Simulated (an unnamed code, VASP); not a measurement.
# BN: VASP beside the unnamed code, part 2 of 2

One calculation is typed for both programs; each brings its own data sets. How far apart do they land? The cell is taken from a series of runs on this material, whose earlier steps may have relaxed, scaled, displaced or heated it; both programs get it as it stands.

VASP 6.6.1 and the unnamed code.

So far. Step 2 (unnamed code: single point, HSE06): The run ends at a pressure of 3.15 GPa.

## Step 3: VASP: single point, HSE06

Level of this step: HSE06; plane waves and PAW (N, B) (VASP).

The same cell, functional, mesh and smearing now go to VASP, with its own data sets.

Lines of VASP's logs that name or quote its potential files are left out.

The run reads the wave functions of an earlier VASP run, which isn't shown here.

Contents of INCAR:

```
SYSTEM = BN
PREC = Accurate
ENCUT = 520
EDIFF = 1E-06
NELM = 100
ISMEAR = -1
SIGMA = 0.02
LREAL = .FALSE.
ALGO = Normal
LHFCALC = .TRUE.
AEXX = 0.25
GGA = PE
HFSCREEN = 0.208
LASPH = .TRUE.
NBANDS = 14
PRECFOCK = Fast
LORBIT = 11
LWAVE = .FALSE.
LCHARG = .FALSE.
KPAR = 8
ISIF = 2
```

Contents of POSCAR:

```
BN
1.0
    2.5237317600      0.0000000000      0.0000000000
    0.0000000000      2.5237317600      0.0000000000
    0.0000000000      0.0000000000      3.6216224321
N B
2 2
Direct
    0.5000000000      0.0000000000      0.7500000000
    0.0000000000      0.5000000000      0.2500000000
    0.0000000000      0.0000000000      0.0000000000
    0.5000000000      0.5000000000      0.5000000000
```

Contents of KPOINTS:

```
Automatic mesh
0
Gamma
7 7 5
0 0 0
```

The projector-augmented-wave data sets are N and B (PBE family, release 64).

Run with:

```sh
> mpirun -np 8 vasp_std
```

Numbers of over 12 decimals in the logs are rounded to 6 here.

What it wrote:

```text
[banner, memory and clock lines left out]
running    8 mpi-ranks, on    1 nodes
 distrk:  each k-point on    1 cores,    8 groups
 distr:  one band on    1 cores,    1 groups

 POSCAR found type information on POSCAR N B
 POSCAR found :  2 types and       4 ions
|                                                                             |
|           W    W    AA    RRRRR   N    N  II  N    N   GGGG   !!!           |
|           W    W   A  A   R    R  NN   N  II  NN   N  G    G  !!!           |
|           W    W  A    A  R    R  N N  N  II  N N  N  G       !!!           |
|           W WW W  AAAAAA  RRRRR   N  N N  II  N  N N  G  GGG   !            |
|           WW  WW  A    A  R   R   N   NN  II  N   NN  G    G                |
|           W    W  A    A  R    R  N    N  II  N    N   GGGG   !!!           |
|                                                                             |
|     For optimal performance we recommend to set                             |
|       NCORE = 2 up to number-of-cores-per-socket                            |
|     NCORE specifies how many cores store one orbital (NPAR=cpu/NCORE).      |
|     This setting can greatly improve the performance of VASP for DFT.       |
|     The default, NCORE=1 might be grossly inefficient on modern             |
|     multi-core architectures or massively parallel machines. Do your        |
|     Unfortunately you need to use the default for GW and RPA                |
|     calculations (for HF NCORE is supported but not extensively tested      |
|     yet).                                                                   |
|                                                                             |

 LDA part: xc-table for (Slater+PW92), standard interpolation
 found WAVECAR, reading the header
 POSCAR, INCAR and KPOINTS ok, starting setup
 FFT: planning ... GRIDC
 FFT: planning ... GRID_SOFT
 FFT: planning ... GRID
 reading WAVECAR
 the WAVECAR file was read successfully
 initial charge from wavefunction
 entering main loop
       N       E                     dE             d eps       ncg     rms          rms(c)
DAV:   1    -0.406458077541E+02   -0.40646E+02   -0.43765E-01   990   0.660E+00    0.646E-01
DAV:   2    -0.406476668274E+02   -0.18591E-02   -0.54491E-03  1056   0.647E-01    0.423E-01
DAV:   3    -0.406465876080E+02    0.10792E-02   -0.43563E-04  1068   0.200E-01    0.237E-01
DAV:   4    -0.406463110251E+02    0.27658E-03   -0.19802E-04  1038   0.123E-01    0.133E-01
DAV:   5    -0.406462351507E+02    0.75874E-04   -0.43505E-05  1068   0.593E-02    0.743E-02
DAV:   6    -0.406462110920E+02    0.24059E-04   -0.13692E-05  1074   0.345E-02    0.403E-02
DAV:   7    -0.406462041177E+02    0.69743E-05   -0.41348E-06  1068   0.195E-02    0.217E-02
DAV:   8    -0.406462021003E+02    0.20174E-05   -0.90512E-07   744   0.976E-03    0.122E-02
DAV:   9    -0.406462015239E+02    0.57645E-06   -0.33444E-07   576   0.613E-03
   1 F= -.40646202E+02 E0= -.40646202E+02  d E =-.721298E-13
```

Hardware: 8 MPI ranks of AMD EPYC 9R45 (Zen 5), shared host.

From OUTCAR (step 3):

```text
ion  position               nearest neighbor table
   1  0.500  0.000  0.750-   3 1.55   4 1.55   4 1.55   3 1.55
   2  0.000  0.500  0.250-   3 1.55   4 1.55   3 1.55   4 1.55
   3  0.000  0.000  0.000-   1 1.55   2 1.55   2 1.55   1 1.55
   4  0.500  0.500  0.500-   1 1.55   2 1.55   1 1.55   2 1.55

  LATTYP: Found a simple tetragonal cell.
 ALAT       =     2.5237317600
 C/A-ratio  =     1.4350266892

 Subroutine GETGRP returns: Found  8 space group operations
 (whereof  8 operations were pure point group operations)

The static configuration has the point symmetry D_2d.

 Found     30 irreducible k-points:

   k-points           NKPTS =     30   k-points in BZ     NKDIM =    245   number of bands    NBANDS=     14

   dimension x,y,z NGX =    20 NGY =   20 NGZ =   28
   dimension x,y,z NGXF=    40 NGYF=   40 NGZF=   56

   ENCUT  =  520.0 eV  38.22 Ry    6.18 a.u.   4.69  4.69  6.73*2*pi/ulx,y,z

   NELECT =      16.0000    total number of electrons

 k-points in reciprocal lattice and weights: Automatic mesh
   0.00000000  0.00000000  0.00000000       0.004
   0.14285714  0.00000000  0.00000000       0.016
   0.28571429  0.00000000  0.00000000       0.016
   0.42857143  0.00000000  0.00000000       0.016
   0.14285714  0.14285714  0.00000000       0.016
   0.28571429  0.14285714  0.00000000       0.033
   0.42857143  0.14285714  0.00000000       0.033
   0.28571429  0.28571429  0.00000000       0.016
   0.42857143  0.28571429  0.00000000       0.033
[...]
0.42857143  0.28571429  0.40000000       0.065
   0.42857143  0.42857143  0.40000000       0.033

  exchange ACFDT corr.  =         0.00000000  see jH, gK, PRB 81, 115126

 average (electrostatic) potential at core
       1 -55.0606       2 -55.0606       3 -21.2169       4 -21.2169

 E-fermi :   7.3962

 k-point     1 :       0.0000    0.0000    0.0000
  band No.  band energies     occupation
    ...
      4       1.5400      2.00000
      5       1.5400      2.00000
      6       6.7332      2.00000
      7       6.8859      2.00000
      8       6.8859      2.00000
      9      12.8196      0.00000
     10      17.4757      0.00000
     11      17.4757      0.00000
     12      17.5824      0.00000
     13      17.9465      0.00000
    ...

 k-point     2 :       0.1429    0.0000    0.0000
  band No.  band energies     occupation
    ...
      4       0.0509      2.00000
      5       1.8496      2.00000
      6       5.2918      2.00000
      7       5.8647      2.00000
      8       6.7577      2.00000
      9      14.0955      0.00000
     10      17.7279      0.00000
     11      17.7880      0.00000
     12      18.5785      0.00000
     13      19.3265      0.00000
    ...

 k-point     3 :       0.2857    0.0000    0.0000
  band No.  band energies     occupation
    ...
      4      -1.8289      2.00000
      5       2.2590      2.00000
      6       2.7238      2.00000
      7       3.8501      2.00000
      8       6.2678      2.00000
      9      15.9127      0.00000
     10      18.7123      0.00000
     11      18.7710      0.00000
     12      19.7640      0.00000
     13      22.0891      0.00000
    ...

  Total        1.0353202      1.0353202     -0.3875139      0.0000000      0.0000000      0.0000000
  in kB       71.9110605     71.9110605    -26.9158645      0.0000000      0.0000000      0.0000000
  external PRESSURE =      38.9687522 kB  Pullay stress =       0.0000000 kB

  energy-cutoff  :      520.00
  volume of cell :       23.07
      direct lattice vectors                 reciprocal lattice vectors
     2.523731760  0.000000000  0.000000000     0.396238624  0.000000000  0.000000000
     0.000000000  2.523731760  0.000000000     0.000000000  0.396238624  0.000000000
     0.000000000  0.000000000  3.621622432     0.000000000  0.000000000  0.276119341

 POSITION                                       TOTAL-FORCE (eV/Angst)
 -----------------------------------------------------------------------------------
      1.26187      0.00000      2.71622         0.000000     -0.000000      0.000000
      0.00000      1.26187      0.90541         0.000000     -0.000000     -0.000000
      0.00000      0.00000      0.00000        -0.000000      0.000000     -0.000000
      1.26187      1.26187      1.81081        -0.000000     -0.000000     -0.000000
 -----------------------------------------------------------------------------------
    total drift:                               -0.000000     -0.000001      0.000000

  FREE ENERGIE OF THE ION-ELECTRON SYSTEM (eV)
  ---------------------------------------------------
  free  energy   TOTEN  =       -40.6462015239 eV

  energy  without entropy=      -40.6462015239  energy(sigma->0) =      -40.64620152

 total charge
# of ion       s       p       d       tot
------------------------------------------
    1        1.221   2.797   0.000   4.018
    2        1.221   2.797   0.000   4.018
    3        0.688   1.381   0.000   2.069
    4        0.688   1.381   0.000   2.069
--------------------------------------------------
tot          3.818   8.355   0.000  12.173

[... 3 further parts left out ...]
```

The run ends at a pressure of 3.90 GPa.

## Step 4: Differences

Known differences besides the potentials themselves: exact exchange at q = 0 is treated differently, which shows on coarse meshes; VASP keeps PBE cores, the unnamed code makes them for the functional; the cutoff is 600 eV in the unnamed code and 520 eV in VASP; VASP takes a coarser grid for exact exchange (PRECFOCK = Fast). Total energies have different zeros and are not compared.

The two programs side by side:

```csv
quantity,unnamed code,VASP,difference
pressure (GPa),3.15,3.90,-0.74
gap on the k mesh (eV),5.944,5.934,+0.010
```

A gap on the mesh is an upper bound, since the band edges may lie between its points.

## Step 5: What came out

| Item | Value |
| --- | --- |
| difference in gap on the k mesh (single point, HSE06) | 0.010 eV |
| difference in pressure (single point, HSE06) | -0.74 GPa |

The difference in pressure is -0.74 GPa (single point, HSE06), within the 1 GPa picked in this series as the mark of a large difference. How closely two codes agree says nothing of how well the functional describes the real material.

[Lines on the potential files, build, host, timing and source positions are cut from VASP's logs without a mark.]

[Logs are printed without paths, hosts, clocks, repeated set-up lines and the standing remarks that a program may print on its own settings, such as how far it seeks lower states.]

[Hosts, paths, dates, database ids (printed as entryN), source tags and the programs' standing remarks are cut or masked in the printed files.]

[VASP runs that did not converge can be left out without a line of their own.]
